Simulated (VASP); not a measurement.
# Al2Pd (Fm-3m) in VASP: single point with r2SCAN

Aim: the single point of Al2Pd with r2SCAN.

Program: VASP 6.6.1. These are calculated values, not measurements. Logs are shortened: lines on timing, memory, paths and dates and some standing lists are left out, and cuts for length are marked.

### Step 1. The cell of the first run

It takes space group Fm-3m (No. 225, cubic). The conventional cell has a = 5.900 Å, b = 5.900 Å, c = 5.900 Å, α = 90.00°, β = 90.00°, γ = 90.00°. Within 3.4 Å of Pd (site symmetry m-3m) lie 8 Al at 2.55 Å. Within 3.4 Å of Al (site symmetry -43m) lie 4 Pd at 2.55 Å and 6 Al at 2.95 Å.

### Step 2. Single point, r2SCAN

The input, POSCAR:

```
Al2Pd
1.0
    0.0000000000      2.9498730000      2.9498730000
    2.9498730000      0.0000000000      2.9498730000
    2.9498730000      2.9498730000      0.0000000000
Pd Al
1 2
Direct
    0.0000000000      0.0000000000      0.0000000000
    0.2500000000      0.2500000000      0.2500000000
    0.7500000000      0.7500000000      0.7500000000
```

The input, INCAR.step1:

```
SYSTEM = Al2Pd
  ALGO = Normal
  EDIFF = 1E-5
  ENCUT = 550
  GGA = PE
  GGA_COMPAT = .FALSE.
  ISMEAR = 0
  LASPH = .TRUE.
  LCHARG = .FALSE.
  LREAL = .FALSE.
  LWAVE = .TRUE.
  NBANDS = 15
  NELM = 120
  PREC = Accurate
  SIGMA = 0.0487
```

The input, INCAR.step2:

```
SYSTEM = Al2Pd
  ALGO = Normal
  EDIFF = 1E-6
  ENCUT = 550
  GGA_COMPAT = .FALSE.
  ISIF = 2
  ISMEAR = 0
  ISTART = 1
  LASPH = .TRUE.
  LCHARG = .TRUE.
  LELF = .TRUE.
  LMIXTAU = .TRUE.
  LREAL = .FALSE.
  LVHAR = .TRUE.
  LWAVE = .FALSE.
  METAGGA = R2SCAN
  NBANDS = 15
  NELM = 120
  PREC = Accurate
  SIGMA = 0.0487
```

The input, KPOINTS:

```
k-points
0
G
  10 10 10
  0 0 0
```

Potentials or basis: VASP PAW PBE potentials, release 64 (Pd, Al).

On the command line:

```sh
$ cat potpaw_PBE.64/Pd/POTCAR potpaw_PBE.64/Al/POTCAR > POTCAR
$ cp INCAR.step1 INCAR
$ mpirun -np 1 vasp_std > vasp.out
$ cp INCAR.step2 INCAR
$ mpirun -np 1 vasp_std > vasp.out
```

OUTCAR:

```text
SYSTEM = Al2Pd
   EDIFF = 1E-6
   ENCUT = 550
   ISIF = 2
   ISMEAR = 0
   ISTART = 1
   LASPH = .TRUE.
   LREAL = .FALSE.
   METAGGA = R2SCAN
   NELM = 120
   PREC = Accurate

 ion  position               nearest neighbor table
   1  0.000  0.000  0.000-   3 2.55   3 2.55   3 2.55   2 2.55   3 2.55   2 2.55   2 2.55   2 2.55

   2  0.250  0.250  0.250-   1 2.55   1 2.55   1 2.55   1 2.55   3 2.95   3 2.95   3 2.95   3 2.95
                             3 2.95   3 2.95
   3  0.750  0.750  0.750-   1 2.55   1 2.55   1 2.55   1 2.55   2 2.95   2 2.95   2 2.95   2 2.95
                             2 2.95   2 2.95

  LATTYP: Found a face centered cubic cell.
 ALAT       =     5.8997460000

  Lattice vectors:

 A1 = (   0.0000000000,   2.9498730000,   2.9498730000)
 A2 = (   2.9498730000,   0.0000000000,   2.9498730000)
 A3 = (   2.9498730000,   2.9498730000,   0.0000000000)

Analysis of symmetry for initial positions (statically):
=====================================================================
 Subroutine PRICEL returns:
 Original cell was already a primitive cell.

 Routine SETGRP: Setting up the symmetry group for a
 face centered cubic supercell.

 Subroutine GETGRP returns: Found 48 space group operations
 (whereof 48 operations were pure point group operations)
 out of a pool of 48 trial point group operations.

The static configuration has the point symmetry O_h .

Analysis of symmetry for dynamics (positions and initial velocities):
=====================================================================
 Subroutine PRICEL returns:
 Original cell was already a primitive cell.

 Routine SETGRP: Setting up the symmetry group for a
 face centered cubic supercell.

 Subroutine GETGRP returns: Found 48 space group operations
 (whereof 48 operations were pure point group operations)
 out of a pool of 48 trial point group operations.

The dynamic configuration has the point symmetry O_h .

 Subroutine INISYM returns: Found 48 space group operations
 (whereof 48 operations are pure point group operations),
 and found     1 'primitive' translations

----------------------------------------------------------------------------------------

                                     Primitive cell

  volume of cell :      51.3381

  direct lattice vectors                    reciprocal lattice vectors
     0.000000000  2.949873000  2.949873000    -0.169498822  0.169498822  0.169498822
     2.949873000  0.000000000  2.949873000     0.169498822 -0.169498822  0.169498822
     2.949873000  2.949873000  0.000000000     0.169498822  0.169498822 -0.169498822

  length of vectors
     4.171750404  4.171750404  4.171750404     0.293580572  0.293580572  0.293580572

  position of ions in fractional coordinates (direct lattice)
     0.000000000  0.000000000  0.000000000
     0.250000000  0.250000000  0.250000000
     0.750000000  0.750000000  0.750000000

  ion indices of the primitive-cell ions
   primitive index   ion index
                 1           1
                 2           2
                 3           3

----------------------------------------------------------------------------------------

 KPOINTS: k-points

Automatic generation of k-mesh.
 Grid dimensions read from file:
 generate k-points for:   10   10   10

 Generating k-lattice:

  Cartesian coordinates                     Fractional coordinates (reciprocal lattice)
    -0.016949882  0.016949882  0.016949882     0.100000000  0.000000000  0.000000000
     0.016949882 -0.016949882  0.016949882     0.000000000  0.100000000  0.000000000
     0.016949882  0.016949882 -0.016949882     0.000000000  0.000000000  0.100000000

  Length of vectors
     0.029358057  0.029358057  0.029358057

  Shift w.r.t. Gamma in fractional coordinates (k-lattice)
     0.000000000  0.000000000  0.000000000

 Subroutine IBZKPT returns following result:
 ===========================================

 Found     47 irreducible k-points:

 Following reciprocal coordinates:
            Coordinates               Weight
  0.000000  0.000000  0.000000      1.000000
  0.100000  0.000000  0.000000      8.000000
  0.200000  0.000000  0.000000      8.000000
  0.300000  0.000000  0.000000      8.000000
  0.400000  0.000000  0.000000      8.000000
  0.500000  0.000000  0.000000      4.000000
[... 16 lines left out ...]
  0.300000  0.300000  0.000000      6.000000
  0.400000  0.300000  0.000000     24.000000
 [... further k-points ...]
   k-points           NKPTS =     47   k-points in BZ     NKDIM =     47   number of bands    NBANDS=     15
   number of dos      NEDOS =    301   number of ions     NIONS =      3
   total plane-waves  NPLWV =  32768
   dimension x,y,z NGX =    32 NGY =   32 NGZ =   32
   dimension x,y,z NGXF=    64 NGYF=   64 NGZF=   64
   ions per type =               1   2
   NGX,Y,Z   is equivalent  to a cutoff of  12.75, 12.75, 12.75 a.u.
   NGXF,Y,Z  is equivalent  to a cutoff of  25.50, 25.50, 25.50 a.u.
 SYSTEM =  Al2Pd
   PREC   = accura    normal or accurate (medium, high low for compatibility)
   ISTART =      1    job   : 0-new  1-cont  2-samecut
   ICHARG =      0    charge: 1-file 2-atom 10-const
   ISPIN  =      1    spin polarized calculation?
   LNONCOLLINEAR =      F non collinear calculations
   LSORBIT =      F    spin-orbit coupling
   LASPH  =      T    aspherical Exc in radial PAW
   ENCUT  =  550.0 eV  40.42 Ry    6.36 a.u.   7.98  7.98  7.98*2*pi/ulx,y,z
   NELM   =    120;   NELMIN=  2; NELMDL=  0     # of ELM steps
   EDIFF  = 0.1E-05   stopping-criterion for ELM
   LREAL  =      F    real-space projection
   EDIFFG = 0.1E-04   stopping-criterion for IOM
   NSW    =      0    number of steps for IOM
   IBRION =     -1    ionic relax: 0-MD 1-quasi-New 2-CG
   NFREE  =      0    steps in history (QN), initial steepest desc. (CG)
   ISIF   =      2    stress and relaxation
   ISYM   =      2    0-nonsym 1-usesym 2-fastsym
   POTIM  = 0.5000    time-step for ionic-motion
   TEBEG  =    0.0;   TEEND  =   0.0 temperature during run
   PSTRESS=    0.0 pullay stress
   NELECT =      16.0000    total number of electrons
   NUPDOWN=      -1.0000    fix difference up-down
   EMIN   =  10.00;   EMAX   =-10.00  energy-range for DOS
   EFERMI =   0.00;   METHOD = LEGACY
   ISMEAR =     0;   SIGMA  =   0.05  broadening in eV -4-tet -1-fermi 0-gaus
   EFERMI_NEDOS =   21; number of points for ismear=-14 and -15
   IALGO  =     38    algorithm
   IMIX   =      4    mixing-type and parameters
     AMIX     =   0.40;   BMIX     =  1.00
     AMIX_MAG =   1.60;   BMIX_MAG =  1.00
  volume/ion in A,a.u.               =      17.11       115.48
  Fermi-wavevector in a.u.,A,eV,Ry     =   1.109945  2.097492 16.762081  1.231978
  Thomas-Fermi vector in A             =   2.246491
   LORBIT       =      0    0 simple, 1 ext, 2 COOP (PROOUT), +10 PAW based schemes
   METAGGA = R2SCAN    functional components
   LHFCALC =     F    Hartree Fock is set to
   AEXX    =    0.0000 exact exchange contribution
   IVDW    =     0    specifies the selected vdW correction
   LEPSILON=     F    determine dielectric tensor
   LRPA    =     F    only Hartree local field effects (RPA)
 non-spin polarized calculation
 Gauss-broadening in eV      SIGMA  =   0.05
  energy-cutoff  :      550.00
  volume of cell :       51.34
 maximum number of plane-waves:      1524
   NGX = 15   NGY = 15   NGZ = 15

 number of electron      16.0000003 magnetization

 Free energy of the ion-electron system (eV)
  ---------------------------------------------------
  ext. energy  EPLUGINS =         0.00000000
  ---------------------------------------------------
  free energy    TOTEN  =       -38.35335836 eV

  energy without entropy =      -38.35294887  energy(sigma->0) =      -38.35315361

 E-fermi :   7.5710     XC(G=0): -11.3723

 val. band max:        7.4380673472   @ k =   0.4000   0.2000   0.1000
 cond. band min:       7.6238811140   @ k =  -0.3000   0.3000   0.1000
 fundamental gap:      0.1858137668
 Fermi energy:         7.5709939734

 k-point     1 :       0.0000    0.0000    0.0000
  band No.  band energies     occupation
      1      -2.4801      2.00000
      2       2.5133      2.00000
      3       2.5133      2.00000
      4       2.5133      2.00000
      5       3.6837      2.00000
      6       3.6837      2.00000
      7      11.4518      0.00000
      8      11.8095      0.00000
      9      11.8095      0.00000
     10      11.8095      0.00000
     11      12.3934      0.00000
     12      12.3934      0.00000
     13      12.3934      0.00000
     14      14.6525      0.00000
     15      14.6525      0.00000

 k-point     2 :       0.1000    0.0000    0.0000
  band No.  band energies     occupation
      1      -2.3395      2.00000
      2       2.4431      2.00000
      3       2.5549      2.00000
      4       2.5549      2.00000
      5       3.6714      2.00000
      6       3.6714      2.00000
      7       9.8648      0.00000
      8      11.1622      0.00000
      9      11.1622      0.00000
     10      11.6397      0.00000
     11      13.1236      0.00000
     12      13.1236      0.00000
     13      14.0096      0.00000
     14      14.1153      0.00000
     15      14.1153      0.00000
[... 365 lines left out ...]
      3       3.0580      2.00000
      4       3.0580      2.00000
      5       3.0865      2.00000
      6       3.9413      2.00000
      7       7.1693      2.00000
      8       7.4176      1.99999
      9       7.4176      1.99999
     10      10.2361      0.00000
     11      11.3609      0.00000
     12      16.4470      0.00000
     13      16.4851      0.00000
     14      16.4851      0.00000
     15      16.7042      0.00000

 k-point    24 :       0.4000    0.3000    0.0000
  band No.  band energies     occupation
      1      -0.1937      2.00000
      2       1.7604      2.00000
      3       2.8107      2.00000
      4       3.2085      2.00000
      5       3.3689      2.00000
      6       3.9843      2.00000
      7       5.7511      2.00000
      8       6.8843      2.00000
      9       6.9805      2.00000
     10      10.4072      0.00000
     11      11.6070      0.00000
     12      15.5049      0.00000
     13      16.6563      0.00000
     14      17.4421      0.00000
     15      18.0725      0.00000

 [... further k-points ...]

------------------------ aborting loop because EDIFF is reached ----------------------------------------

  FORCE on cell =-STRESS in cart. coord.  units (eV):
  Direction    XX          YY          ZZ          XY          YZ          ZX
  --------------------------------------------------------------------------------------
  -------------------------------------------------------------------------------------
  Total        0.0185625      0.0185625      0.0185625      0.0000000      0.0000000     -0.0000000
  in kB        0.5793056      0.5793056      0.5793056      0.0000000      0.0000000     -0.0000000
  external PRESSURE =       0.5793056 kB  Pullay stress =       0.0000000 kB

 VOLUME and BASIS-vectors are now :
 -----------------------------------------------------------------------------
  energy-cutoff  :      550.00
  volume of cell :       51.34
      direct lattice vectors                 reciprocal lattice vectors
     0.000000000  2.949873000  2.949873000    -0.169498822  0.169498822  0.169498822
     2.949873000  0.000000000  2.949873000     0.169498822 -0.169498822  0.169498822
     2.949873000  2.949873000  0.000000000     0.169498822  0.169498822 -0.169498822

 POSITION                                       TOTAL-FORCE (eV/Angst)
 -----------------------------------------------------------------------------------
      0.00000      0.00000      0.00000        -0.000000     -0.000000      0.000000
      1.47494      1.47494      1.47494         0.000000      0.000000     -0.000000
      4.42481      4.42481      4.42481         0.000000     -0.000000      0.000000
 -----------------------------------------------------------------------------------
    total drift:                                0.000000     -0.000000      0.000000

  FREE ENERGIE OF THE ION-ELECTRON SYSTEM (eV)
  ---------------------------------------------------
  free  energy   TOTEN  =       -38.3533583558 eV

  energy  without entropy=      -38.3529488660  energy(sigma->0) =      -38.35315361
```

Run time: 2.7 min. Hardware: 1 thread of Intel Xeon 8481C, shared host; peak memory 0.21 GiB.

Results:

- Free energy: -38.3534 eV
- Pressure: 0.1 GPa
- Band gap on the k mesh: zero (bands 8 and 9 overlap by 5.78 eV)

Caveat: the PAW data sets were made with another functional, which shifts forces and pressure a little.

The gap in the log of VASP goes by the Fermi energy; the results here count the filled bands.